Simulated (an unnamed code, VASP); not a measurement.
# Ti (0001) in two plane-wave programs, part 2 of 2

Wanted: the spread between two codes on one cell, functional and k mesh. The cell is taken from a series of runs on this material, whose earlier steps may have relaxed, scaled, displaced or heated it; both programs get it as it stands.

VASP 6.6.1 and the unnamed code.

So far: Starting point; VASP: single point, LDA; the unnamed code: single point, LDA; Comparison; the unnamed code: single point, PBEsol.

### 6. VASP: single point, PBEsol

Level of this step: PBEsol; plane waves and PAW (Ti_sv) (VASP).

The same cell, functional, mesh and smearing now go to VASP, with its own data sets.

File INCAR:

```
SYSTEM = Ti
PREC = Accurate
ENCUT = 400
EDIFF = 1E-06
NELM = 120
ISMEAR = -1
SIGMA = 0.1
LREAL = .FALSE.
ALGO = Normal
GGA = PS
NBANDS = 52
LASPH = .TRUE.
LORBIT = 11
LWAVE = .FALSE.
LCHARG = .FALSE.
ISIF = 2
LDIPOL = .TRUE.
IDIPOL = 3
DIPOL = 0.5 0.5 0.5
LVHAR = .TRUE.
GGA_COMPAT = .FALSE.
NELMDL = -8
KPAR = 2
```

File POSCAR:

```
Ti
1.0
    2.9500000000      0.0000000000      0.0000000000
    1.4750000000      2.5547749412      0.0000000000
    0.0000000000      0.0000000000     32.0538000000
Ti
7
Direct
    0.0000000000      0.0000000000      0.2807779421
    0.6666666667      0.6666666667      0.3538519614
    0.0000000000      0.0000000000      0.4269259807
    0.6666666667      0.6666666667      0.5000000000
    0.0000000000      0.0000000000      0.5730740193
    0.6666666667      0.6666666667      0.6461480386
    0.0000000000      0.0000000000      0.7192220579
```

File KPOINTS:

```
Automatic mesh
0
Gamma
16 16 1
0 0 0
```

Potentials, in the order of the species: Ti_sv (PBE family, release 64).

Run with:

```sh
mpirun -np 2 vasp_std
```

Numbers of over 12 decimals in the logs are rounded to 6 here.

The program printed:

```text
[banner, memory and clock lines left out]
running    2 mpi-ranks, on    1 nodes
[...]
[... a notice as in an earlier step ...]

 LDA part: xc-table for (Slater+PW92), standard interpolation
 POSCAR, INCAR and KPOINTS ok, starting setup
[...]
entering main loop
       N       E                     dE             d eps       ncg     rms          rms(c)
DAV:   1     0.101592646950E+04    0.10159E+04   -0.41112E+04  3480   0.150E+03
DAV:   2     0.835517992656E+02   -0.93237E+03   -0.91598E+03  3212   0.513E+02
DAV:   3    -0.389977326148E+02   -0.12255E+03   -0.11916E+03  5012   0.165E+02
DAV:   4    -0.642106642127E+02   -0.25213E+02   -0.24945E+02  4712   0.590E+01
[...]
DAV:  35    -0.562333858214E+02   -0.25436E-05   -0.25133E-07  1868   0.234E-03    0.842E-04
DAV:  36    -0.562333869131E+02   -0.10917E-05   -0.14299E-07  1836   0.157E-03    0.722E-04
DAV:  37    -0.562333874188E+02   -0.50567E-06   -0.10092E-07  1836   0.107E-03
   1 F= -.56233387E+02 E0= -.56037162E+02  d E =-.392451E+00
```

OUTCAR, selected parts (step 6):

```text
  Total       -6.4469558     -6.4469558     -6.4843323      0.0000000      0.0000000      0.0000000
  in kB      -42.7573802    -42.7573802    -43.0052681      0.0000000      0.0000000      0.0000000
  external PRESSURE =     -42.8400095 kB  Pullay stress =       0.0000000 kB

 POSITION                                       TOTAL-FORCE (eV/Angst)
 -----------------------------------------------------------------------------------
      0.00000      0.00000      9.00000        -0.000000     -0.000000      0.759776
      2.95000      1.70318     11.34230        -0.000000      0.000000     -0.547368
      0.00000      0.00000     13.68460        -0.000000     -0.000000      0.074462
      2.95000      1.70318     16.02690         0.000000     -0.000000      0.000000
      0.00000      0.00000     18.36920        -0.000000     -0.000000     -0.074462
      2.95000      1.70318     20.71150         0.000000      0.000000      0.547368
      0.00000      0.00000     23.05380        -0.000000     -0.000000     -0.759776
 -----------------------------------------------------------------------------------
    total drift:                               -0.000002     -0.000001     -0.000000

  FREE ENERGIE OF THE ION-ELECTRON SYSTEM (eV)
  ---------------------------------------------------
  free  energy   TOTEN  =       -56.2333874188 eV

  energy  without entropy=      -55.8409364202  energy(sigma->0) =      -56.03716192

[... 2 parts as in an earlier step ...]

[... 1 further part left out ...]
[key lines of the parts left out:]
E-fermi :   2.0268
```

### 7. Comparison

What differs besides the data sets and the points named for the pairs above, as far as they apply: the unnamed code makes its cores anew for this functional, VASP keeps those of its PBE data sets. Total energies have different zeros and are not compared.

The two programs side by side:

| quantity | unnamed code | VASP | difference |
| --- | --- | --- | --- |
| work function, lower of the two faces (eV) | 4.48 | 4.48 | 0.00 |
| work function, higher of the two faces (eV) | 4.48 | 4.48 | 0.00 |

Where the cell holds vacuum, a pressure given here is an average over it and none of the material.

### 8. VASP: single point, RPBE

With cell and atoms fixed, the geometry can't cause a difference; cores, projectors, grids and the points listed under the comparison can.

Edit INCAR of step 6 so:

```diff
@@ -9,3 +9,3 @@
 ALGO = Normal
-GGA = PS
+GGA = RP
 NBANDS = 52
```

POSCAR is that of step 6.

KPOINTS is that of step 6.

Run with:

```sh
mpirun -np 2 vasp_std
```

The program printed:

```text
[... set-up lines as in an earlier step ...]
 entering main loop
       N       E                     dE             d eps       ncg     rms          rms(c)
DAV:   1     0.102145381432E+04    0.10215E+04   -0.41244E+04  3488   0.150E+03
DAV:   2     0.915663442918E+02   -0.92989E+03   -0.91345E+03  3216   0.513E+02
DAV:   3    -0.315221522225E+02   -0.12309E+03   -0.11970E+03  5004   0.165E+02
DAV:   4    -0.567080472612E+02   -0.25186E+02   -0.24914E+02  4696   0.593E+01
[...]
DAV:  33    -0.503687499753E+02   -0.13425E-05   -0.26144E-07  1860   0.150E-03    0.567E-04
DAV:  34    -0.503687518144E+02   -0.18391E-05   -0.24779E-07  1872   0.146E-03    0.613E-04
DAV:  35    -0.503687522286E+02   -0.41418E-06   -0.15552E-07  1824   0.145E-03
   1 F= -.50368752E+02 E0= -.50174719E+02  d E =-.388067E+00
```

From OUTCAR (step 8):

```text
  Total       -0.9631237     -0.9631237     -1.6470685      0.0000000      0.0000000      0.0000000
  in kB       -6.3876114     -6.3876114    -10.9236574      0.0000000      0.0000000      0.0000000
  external PRESSURE =      -7.8996267 kB  Pullay stress =       0.0000000 kB

 POSITION                                       TOTAL-FORCE (eV/Angst)
 -----------------------------------------------------------------------------------
      0.00000      0.00000      9.00000         0.000000      0.000000      0.405754
      2.95000      1.70318     11.34230        -0.000000      0.000000     -0.543319
      0.00000      0.00000     13.68460         0.000000      0.000000      0.078692
      2.95000      1.70318     16.02690        -0.000000     -0.000000     -0.000000
      0.00000      0.00000     18.36920         0.000000      0.000000     -0.078692
      2.95000      1.70318     20.71150         0.000000      0.000000      0.543319
      0.00000      0.00000     23.05380         0.000000      0.000000     -0.405754
 -----------------------------------------------------------------------------------
    total drift:                               -0.000002     -0.000001     -0.000000

  FREE ENERGIE OF THE ION-ELECTRON SYSTEM (eV)
  ---------------------------------------------------
  free  energy   TOTEN  =       -50.3687522286 eV

  energy  without entropy=      -49.9806856492  energy(sigma->0) =      -50.17471894

[... 2 parts as in an earlier step ...]

[... 1 further part left out ...]
[key lines of the parts left out:]
E-fermi :   2.2404
```

### 9. The unnamed code: single point, RPBE

The same cell, functional, mesh and smearing now go to the unnamed code, which takes its cutoff from its data sets.

The cell is taken from a series of runs on this material, whose earlier steps may have relaxed, scaled, displaced or heated it; both programs get it as it stands.

File input.yaml:

```yaml
crystal:
  lattice:
    - [2.95, 0.0, 0.0]
    - [1.475, 2.5547749412, 0.0]
    - [0.0, 0.0, 32.0538]
  atoms:
    - { symbol: Ti, position: [0.0, 0.0, 0.2807779421] }
    - { symbol: Ti, position: [0.6666666667, 0.6666666667, 0.3538519614] }
    - { symbol: Ti, position: [0.0, 0.0, 0.4269259807] }
    - { symbol: Ti, position: [0.6666666667, 0.6666666667, 0.5] }
    - { symbol: Ti, position: [0.0, 0.0, 0.5730740193] }
    - { symbol: Ti, position: [0.6666666667, 0.6666666667, 0.6461480386] }
    - { symbol: Ti, position: [0.0, 0.0, 0.7192220579] }
kpoints:
  mp_grid: { grid: [16, 16, 1] }
hamiltonian:
  xc: rpbe
scf:
  occupations: { method: fermi_dirac, width: 0.1 }
  convergence: { dr2_threshold: 1.0e-09 }
efield:
  axis: 3
  dipole_correction: true
  ramp_position: 0.97
  ramp_width: 0.06
output:
  write_potential: true
  write_density: true
  volumetric_format: npy
```

Run with:

```sh
dft run input.yaml --threads 2 --pin off --max-ram 3072MiB --backend cpu --events-out ev --progress --plain --runs-dir out
```

The program printed:

```text
[...]
Crystal: 7 atoms, lattice volume = 241.576 Å³
Basis set: ecut = 420 eV, 4655 PW (Γ)
Bands: 51, of which v1, the nominal top of the filled ones, is band 42 counted from 1 (41 counted from 0)
Symmetry: 6 space group operations
k-points: 30 of 256 (time reversal used)
[...]
k-point 0: bands = [... 38 lower, 5.0440, 5.1735, 5.3557, 5.4267, 5.4515, 5.4515, 5.4718, 5.4718, ... 5 higher]
  k-point 1: bands = [... 38 lower, 4.9593, 5.1095, 5.1912, 5.3484, 5.3503, 5.4057, 5.4400, 5.5113, ... 5 higher]
  k-point 2: bands = [... 38 lower, 4.7282, 4.8568, 5.0375, 5.1044, 5.1339, 5.2167, 5.3518, 5.5246, ... 5 higher]
  k-point 29: bands = [... 38 lower, 3.7874, 4.1056, 4.1491, 4.5426, 4.6553, 4.7364, 4.8733, 4.8909, ... 5 higher]
[key lines of the parts left out:]
SCF converged after 10 iterations
Free energy (F): -17526.615779 eV
Fermi energy:    4.774103 eV
Dipole field:    D = 0.000000 V/Å  (p = 0.000000 e·Å, saw-weighted, corrected)
Work function:   Φ+ = 4.2980 eV   Φ− = 4.2980 eV
```

Wall time 60 s (2 threads of Arm Neoverse N1, shared host).

### 10. Differences

Compared:

| quantity | unnamed code | VASP | difference |
| --- | --- | --- | --- |
| work function, lower of the two faces (eV) | 4.30 | 4.30 | 0.00 |
| work function, higher of the two faces (eV) | 4.30 | 4.30 | 0.00 |

Where the cell holds vacuum, a pressure given here is an average over it and none of the material.

### 11. Summary of results

| Item | Value |
| --- | --- |
| difference in work function, lower of the two faces (single point, LDA) | 0.0028 eV |
| difference in work function, lower of the two faces (single point, PBEsol) | 0.0027 eV |
| difference in work function, higher of the two faces (single point, RPBE) | 0.0014 eV |

The difference in work function, lower of the two faces is 0.0028 eV (single point, LDA). 1 further pair of this series is not shown here. Such differences can come from data sets, numerical settings and the points named under the comparisons, not from the functional's error against experiment.

[Lines on the potential files, build, host, timing and source positions are cut from VASP's logs without a mark.]

[Logs are printed without paths, hosts, clocks, repeated set-up lines and the standing remarks that a program may print on its own settings, such as how far it seeks lower states.]

[Hosts, paths, dates, database ids (printed as entryN), source tags and the programs' standing remarks are cut or masked in the printed files.]

[VASP runs that did not converge can be left out without a line of their own.]
